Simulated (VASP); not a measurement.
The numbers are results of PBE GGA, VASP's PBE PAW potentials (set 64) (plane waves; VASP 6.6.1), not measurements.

VASP input:

POSCAR:
```
PbS
1
    0.0000000000     2.8650357849     2.8650357849
    2.8650357849     0.0000000000     2.8650357849
    2.8650357849     2.8650357849     0.0000000000
Pb S
1 1
Direct
  0.0000000000   0.0000000000   0.0000000000
  0.5000000000   0.5000000000   0.5000000000
```

### KPOINTS
```
Automatic mesh
0
Gamma
8 8 8
0 0 0
```

### INCAR
```
LASPH = .TRUE.
IBRION = 2
ALGO = Normal   ! blocked Davidson
NSW = 40   ! most ionic steps
LWAVE = .FALSE.
LREAL = .FALSE.   ! projection in real space or not
ISMEAR = 0   ! Gaussian
PREC = Accurate
NELM = 100   ! most electronic steps
EDIFFG = -0.02
SIGMA = 0.05   ! width (eV)
ISIF = 3   ! ions, shape and volume
GGA = PE   ! PBE
LMAXMIX = 4   ! l cut-off of mixed one-centre charges
ENCUT = 500
SYSTEM = PbS
PSTRESS = 200   ! kbar
EDIFF = 1E-6   ! SCF stop (eV)
LCHARG = .FALSE.
```

POTCAR, in this order: Pb_d S (PBE.64 set). Program: vasp_std.

Output of the run:

OSZICAR:
```
       N       E                     dE             d eps       ncg     rms          rms(c)
DAV:   1     0.162118263138E+03    0.16212E+03   -0.98348E+03   812   0.150E+03
DAV:   2     0.421322821937E+01   -0.15791E+03   -0.15391E+03   866   0.366E+02
DAV:   3    -0.864698166597E+01   -0.12860E+02   -0.12790E+02  1076   0.106E+02
DAV:   4    -0.896212629531E+01   -0.31514E+00   -0.31501E+00   910   0.194E+01
DAV:   5    -0.897447039223E+01   -0.12344E-01   -0.12344E-01  1140   0.379E+00    0.569E+00
DAV:   6    -0.856798021143E+01    0.40649E+00   -0.11624E+00  1258   0.964E+00    0.409E+00
DAV:   7    -0.856604391004E+01    0.19363E-02   -0.14615E-01   928   0.235E+00    0.209E+00
DAV:   8    -0.856853007983E+01   -0.24862E-02   -0.12930E-02   932   0.155E+00    0.115E-01
DAV:   9    -0.856848414398E+01    0.45936E-04   -0.18095E-03  1288   0.476E-01    0.109E-01
DAV:  10    -0.856857811961E+01   -0.93976E-04   -0.24089E-04   908   0.149E-01    0.370E-02
DAV:  11    -0.856858947724E+01   -0.11358E-04   -0.84877E-05  1124   0.121E-01    0.277E-02
DAV:  12    -0.856859004181E+01   -0.56457E-06   -0.52019E-06   974   0.191E-02
   1 F= -.26972185E+01 E0= -.26970987E+01  d E =-.269722E+01
       N       E                     dE             d eps       ncg     rms          rms(c)
DAV:   1    -0.168555005886E+02   -0.82869E+01   -0.24196E+02  1022   0.250E+02    0.220E+01
DAV:   2    -0.821150797576E+01    0.86440E+01   -0.20396E+01   992   0.134E+02    0.628E+00
DAV:   3    -0.718612963855E+01    0.10254E+01   -0.44836E+00  1022   0.461E+01    0.227E+00
DAV:   4    -0.721149491013E+01   -0.25365E-01   -0.19178E-01   948   0.440E+00    0.120E+00
DAV:   5    -0.722349226749E+01   -0.11997E-01   -0.19944E-02  1000   0.190E+00    0.242E-01
DAV:   6    -0.722473533221E+01   -0.12431E-02   -0.23135E-03  1262   0.550E-01    0.913E-02
DAV:   7    -0.722464673824E+01    0.88594E-04   -0.14514E-04   914   0.103E-01    0.286E-02
DAV:   8    -0.722464882997E+01   -0.20917E-05   -0.92988E-06   998   0.310E-02    0.213E-02
DAV:   9    -0.722464818231E+01    0.64766E-06   -0.13296E-06   622   0.975E-03
   2 F= -.25242553E+01 E0= -.25242553E+01  d E =0.172963E+00
       N       E                     dE             d eps       ncg     rms          rms(c)
DAV:   1    -0.111486287650E+02   -0.39240E+01   -0.10861E+02  1028   0.252E+02    0.107E+01
DAV:   2    -0.869370324831E+01    0.24549E+01   -0.59664E+00   992   0.472E+01    0.396E+00
DAV:   3    -0.820489784419E+01    0.48881E+00   -0.21434E+00   998   0.284E+01    0.724E-01
DAV:   4    -0.820831409332E+01   -0.34162E-02   -0.65146E-02   862   0.299E+00    0.289E-01
DAV:   5    -0.820801492653E+01    0.29917E-03   -0.40500E-03  1088   0.812E-01    0.117E-01
DAV:   6    -0.820805022042E+01   -0.35294E-04   -0.57592E-04  1284   0.351E-01    0.698E-02
DAV:   7    -0.820804829880E+01    0.19216E-05   -0.41739E-05  1088   0.946E-02    0.135E-02
DAV:   8    -0.820804900355E+01   -0.70475E-06   -0.71293E-06  1034   0.544E-02
   3 F= -.28369265E+01 E0= -.28369265E+01  d E =-.139708E+00
       N       E                     dE             d eps       ncg     rms          rms(c)
DAV:   1    -0.819386028601E+01    0.14188E-01   -0.50078E-02  1040   0.456E+00    0.251E-01
DAV:   2    -0.819249397077E+01    0.13663E-02   -0.28347E-03   992   0.115E+00    0.845E-02
DAV:   3    -0.819226661997E+01    0.22735E-03   -0.97409E-04  1022   0.633E-01    0.184E-02
DAV:   4    -0.819227306519E+01   -0.64452E-05   -0.25350E-05   812   0.547E-02    0.725E-03
DAV:   5    -0.819227578316E+01   -0.27180E-05   -0.14647E-06   754   0.175E-02    0.196E-03
DAV:   6    -0.819227609895E+01   -0.31579E-06   -0.38643E-07   412   0.770E-03
   4 F= -.28370881E+01 E0= -.28370881E+01  d E =-.139870E+00
```

### OUTCAR
```
------------------------ aborting loop because EDIFF is reached ----------------------------------------
  FORCE on cell =-STRESS in cart. coord.  units (eV):
  Direction    XX          YY          ZZ          XY          YZ          ZX
  --------------------------------------------------------------------------------------
  Total        5.3534577      5.3534577      5.3534577     -0.0000000      0.0000000     -0.0000000
  in kB      199.9353763    199.9353763    199.9353763     -0.0000000      0.0000000     -0.0000000
  external PRESSURE =      -0.0646237 kB  Pullay stress =     200.0000000 kB
  volume of cell :       42.90
      direct lattice vectors                 reciprocal lattice vectors
     0.000000000  2.778487443  2.778487443    -0.179954025  0.179954025  0.179954025
     2.778487443  0.000000000  2.778487443     0.179954025 -0.179954025  0.179954025
     2.778487443  2.778487443 -0.000000000     0.179954025  0.179954025 -0.179954025
  FREE ENERGIE OF THE ION-ELECTRON SYSTEM (eV)
  ---------------------------------------------------
  free  energy   TOTEN  =        -8.1922760989 eV

  energy  without entropy=       -8.1922760989  energy(sigma->0) =       -8.19227610
  enthalpy is  TOTEN    =        -2.8370880727 eV   P V=        5.3551880262

 reached required accuracy - stopping structural energy minimisation
```
(Selected blocks of OUTCAR.)

**CONTCAR**
```
PbS
   1.00000000000000
     0.0000000000000000    2.7784874427098485    2.7784874427098485
     2.7784874427098485    0.0000000000000000    2.7784874427098485
     2.7784874427098485    2.7784874427098485   -0.0000000000000000
  Pb              S
     1     1
Direct
     0.0000000000000000    1.0000000000000000    1.0000000000000000
     0.5000000000000000    0.5000000000000000    0.5000000000000000
```

**OUTCAR**
```
 val. band max:        8.4408230348   @ k =   0.5000   0.0000   0.0000

 cond. band min:       9.0246535791   @ k =   0.5000   0.0000   0.0000


 Fermi energy:         8.6468775743

 k-point     1 :       0.0000    0.0000    0.0000
  band No.  band energies     occupation
      1      -8.6267      2.00000
      2      -8.6267      2.00000
      3      -8.6267      2.00000
      4      -8.6182      2.00000
      5      -8.6182      2.00000
      6      -6.9371      2.00000
      7       3.0536      2.00000
      8       5.4157      2.00000
      9       5.4157      2.00000
     10       5.4157      2.00000
     11      14.4769      0.00000
     12      14.4769      0.00000
     13      14.4769      0.00000
     14      14.8233      0.00000

 k-point     2 :       0.1250    0.0000    0.0000
  band No.  band energies     occupation
      1      -8.6309      2.00000
      2      -8.6309      2.00000
      3      -8.6266      2.00000
      4      -8.6108      2.00000
      5      -8.6108      2.00000
      6      -6.7593      2.00000
      7       2.1086      2.00000
      8       5.4810      2.00000
      9       5.4810      2.00000
     10       6.2023      2.00000
     11      12.6865      0.00000
     12      13.2455      0.00000
     13      13.2455      0.00000
     14      15.0676      0.00000

 k-point     3 :       0.2500    0.0000    0.0000
  band No.  band energies     occupation
      1      -8.6563      2.00000
      2      -8.6563      2.00000
      3      -8.6283      2.00000
      4      -8.5776      2.00000
      5      -8.5776      2.00000
      6      -6.2535      2.00000
      7       0.5323      2.00000
      8       5.6638      2.00000
      9       5.6638      2.00000
     10       7.2912      2.00000
     11      10.8704      0.00000
     12      11.6768      0.00000
     13      11.6768      0.00000
     14      15.2825      0.00000

 k-point     4 :       0.3750    0.0000    0.0000
  band No.  band energies     occupation
...
```

Energy and stress use the plane-wave basis of the starting cell. Unless said otherwise, spin-orbit coupling is left out, though it shifts the bands of the heavy elements here. The band edges are read on the 8 × 8 × 8 mesh only, and their distance isn't a reliable gap: pressure can swap the order of the two edge states at L, and without spin-orbit coupling the bands then cross near L, between the mesh points.

The compound is PbS in the rock salt structure. This run relaxes it under an external pressure of 20 GPa. Real PbS changes to another structure well below that pressure, so the compressed rock salt cell is hypothetical. Symmetry was kept, so distortions that lower it aren't found.
